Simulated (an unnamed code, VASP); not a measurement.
**Cross-check of AlPH2 (AlP(100) slab, H on both faces) between VASP and the unnamed code**

One calculation is typed for both programs; each brings its own data sets. How far apart do they land? The cell is taken from a series of runs on this material, whose earlier steps may have relaxed, scaled, displaced or heated it; both programs get it as it stands.

Calculated with the unnamed code; plane waves, with VASP 6.6.1 beside it; PBE.

### Step 1. Set-up

The cell holds 72 atoms: 18 Al, 18 P and 36 H. Its edges and angles: a = 11.589 Å, b = 11.589 Å, c = 15.829 Å, α = 90.0°, β = 90.0°, γ = 90.0°. It derives from AlP (zinc-blende). As first built, before any earlier steps moved the atoms or strained the cell (in the runner's words): zinc-blende AlP (a = 5.463 A), (100) slab of 4 atomic planes, 3 x 3 surface cells, H on the broken bonds of both faces; displaced by a Gaussian of 0.02 A. Vacuum lies along c.

### Step 2. VASP: single point, PBE

A single point takes one fixed geometry, so differences don't come from the geometry; what else differs is listed under the comparison.

Lines of VASP's logs that name or quote its potential files are left out.

Input file INCAR:

```
SYSTEM = AlPH2
PREC = Accurate
ENCUT = 400
EDIFF = 1E-06
NELM = 120
ISMEAR = -1
SIGMA = 0.025
LREAL = Auto
ALGO = Normal
GGA = PE
NBANDS = 144
LORBIT = 11
LWAVE = .FALSE.
LCHARG = .FALSE.
ISIF = 2
LASPH = .TRUE.
GGA_COMPAT = .FALSE.
NCORE = 2
```

Input file POSCAR:

```
AlPH2
1.0
   11.5887700000      0.0000000000      0.0000000000
    0.0000000000     11.5887700000      0.0000000000
    0.0000000000      0.0000000000     15.8293000000
Al P H
18 18 36
Direct
    0.2654200000      0.1678100000      0.4524400000
    0.1008300000      0.3366900000      0.6266200000
    0.2667500000      0.5018000000      0.4522400000
    0.1000800000      0.6667100000      0.6274300000
    0.2659200000      0.8332800000      0.4523400000
    0.1017500000      0.0006300000      0.6288600000
    0.6003500000      0.1685700000      0.4536500000
    0.4348800000      0.3334800000      0.6242200000
    0.6008100000      0.4989200000      0.4536200000
    0.4350600000      0.6655400000      0.6276000000
    0.6001200000      0.8337000000      0.4540300000
    0.4343700000      0.0002200000      0.6286000000
    0.9340200000      0.1684200000      0.4526700000
    0.7669700000      0.3353700000      0.6260000000
    0.9317500000      0.5000500000      0.4532800000
    0.7666500000      0.6640500000      0.6260000000
    0.9317200000      0.8358500000      0.4534500000
    0.7674400000      0.0021500000      0.6265300000
    0.2679600000      0.3343300000      0.3706000000
    0.1031800000      0.1680500000      0.5403600000
    0.2635800000      0.6684700000      0.3679800000
    0.0983700000      0.5005900000      0.5395900000
    0.2685100000      0.0034000000      0.3677600000
    0.1045300000      0.8376500000      0.5406200000
    0.5971200000      0.3336400000      0.3663500000
    0.4349500000      0.1692900000      0.5414500000
    0.5999700000      0.6651200000      0.3654100000
    0.4352400000      0.5024600000      0.5400400000
    0.6003400000      0.0012500000      0.3692400000
    0.4304400000      0.8361000000      0.5386000000
    0.9362000000      0.3325600000      0.3680300000
    0.7668900000      0.1635700000      0.5411700000
    0.9300400000      0.6691500000      0.3675200000
    0.7655800000      0.4999500000      0.5393100000
    0.9275100000      0.9953400000      0.3683400000
    0.7650200000      0.8334200000      0.5392800000
    0.3664900000      0.3324400000      0.3177200000
    0.1674300000      0.3330000000      0.3164500000
    0.9890700000      0.3324100000      0.6859700000
    0.2140600000      0.3355100000      0.6829300000
    0.1676800000      0.6681000000      0.3154200000
    0.3644800000      0.6626600000      0.3168100000
    0.9893300000      0.6668200000      0.6835900000
    0.2114600000      0.6625900000      0.6826200000
    0.1659600000      0.9984200000      0.3168400000
    0.3660300000      0.0015300000      0.3170800000
    0.2149000000      0.9982100000      0.6847700000
    0.9868400000      0.0019500000      0.6847600000
    0.5021100000      0.3336600000      0.3172000000
    0.7021100000      0.3338700000      0.3170000000
    0.3211500000      0.3304300000      0.6839400000
    0.5467200000      0.3332100000      0.6841500000
    0.6982400000      0.6676300000      0.3169300000
    0.4996200000      0.6677400000      0.3186600000
    0.5436600000      0.6660400000      0.6822500000
    0.3201500000      0.6651400000      0.6841600000
    0.5014200000      0.0024700000      0.3150200000
    0.6992300000      0.9987800000      0.3155700000
    0.5450000000      0.9994600000      0.6836300000
    0.3201600000      0.9988200000      0.6851500000
    0.8312100000      0.3373700000      0.3170900000
    0.0339100000      0.3347900000      0.3177100000
    0.6565700000      0.3325300000      0.6830500000
    0.8801400000      0.3314900000      0.6816500000
    0.8338700000      0.6668800000      0.3183800000
    0.0314600000      0.6675800000      0.3136400000
    0.6581300000      0.6651000000      0.6840300000
    0.8771400000      0.6645700000      0.6840000000
    0.0334500000      0.0002000000      0.3134000000
    0.8333900000      0.0002900000      0.3151600000
    0.8798600000      0.9987400000      0.6844700000
    0.6560600000      0.0005700000      0.6844700000
```

Input file KPOINTS:

```
Automatic mesh
0
Gamma
1 1 1
0 0 0
```

Potentials, in the order of the species: Al, P and H (PBE family, release 64).

Command:

```bash
$ mpirun -np 8 vasp_gam
```

Numbers of over 12 decimals in the logs are rounded to 6 here.

The log of the run:

```text
[banner, memory and clock lines left out]
running    8 mpi-ranks, on    1 nodes
[...]
LDA part: xc-table for (Slater+PW92), standard interpolation
 POSCAR, INCAR and KPOINTS ok, starting setup
[...]
entering main loop
       N       E                     dE             d eps       ncg     rms          rms(c)
DAV:   1     0.107016660337E+04    0.10702E+04   -0.57136E+04   288   0.803E+02
DAV:   2    -0.129519016696E+03   -0.11997E+04   -0.11281E+04   464   0.170E+02
DAV:   3    -0.294839025253E+03   -0.16532E+03   -0.16338E+03   344   0.693E+01
DAV:   4    -0.302261865018E+03   -0.74228E+01   -0.74054E+01   368   0.166E+01
[...]
DAV:  62    -0.280312542554E+03    0.13173E-05   -0.16057E-06   256   0.339E-03    0.652E-03
DAV:  63    -0.280312541278E+03    0.12757E-05   -0.10840E-06   280   0.279E-03    0.501E-03
DAV:  64    -0.280312541035E+03    0.24371E-06   -0.49020E-07   256   0.155E-03
   1 F= -.28031254E+03 E0= -.28026962E+03  d E =-.858451E-01
```

From OUTCAR (step 2):

```text
 POSITION                                       TOTAL-FORCE (eV/Angst)
 -----------------------------------------------------------------------------------
      3.07589      1.94471      7.16181         0.405774     -0.074648      1.028259
      1.16850      3.90182      9.91896        -0.207101     -0.194312      0.138763
      3.09130      5.81524      7.15864        -0.047280      0.087057      1.040882
      1.15980      7.72635      9.93178        -0.045216      0.189254     -0.301230
      3.08169      9.65669      7.16023         0.156596      0.461750      0.589428
      1.17916      0.00730      9.95441        -0.166036      0.210945      0.010987
      6.95732      1.95352      7.18096         0.016674      0.021008      0.726641
      5.03972      3.86462      9.88097        -0.064294      0.277817      0.620547
      6.96265      5.78187      7.18049        -0.173617      0.065544      0.389670
      5.04181      7.71279      9.93447        -0.780348      0.469890     -0.163764
      6.95465      9.66156      7.18698        -0.287886     -0.218056      0.446315
      5.03381      0.00255      9.95030        -0.404565      0.060437     -0.281411
     10.82414      1.95178      7.16545         0.010885     -0.481209      0.832182
      8.88824      3.88653      9.90914         0.137710     -0.352185     -0.138077
[...]
-----------------------------------------------------------------------------------
    total drift:                                0.003093      0.002585      0.009595

  FREE ENERGIE OF THE ION-ELECTRON SYSTEM (eV)
  ---------------------------------------------------
  free  energy   TOTEN  =      -280.3125410346 eV

  energy  without entropy=     -280.2266959735  energy(sigma->0) =     -280.26961850

[... 1 further part left out ...]
```

[end of part 1 of 2]

[Lines on the potential files, build, host, timing and source positions are cut from VASP's logs without a mark.]

[Logs are printed without paths, hosts, clocks, repeated set-up lines and the standing remarks that a program may print on its own settings, such as how far it seeks lower states.]

[Hosts, paths, dates, database ids (printed as entryN), source tags and the programs' standing remarks are cut or masked in the printed files.]

[VASP runs that did not converge can be left out without a line of their own.]
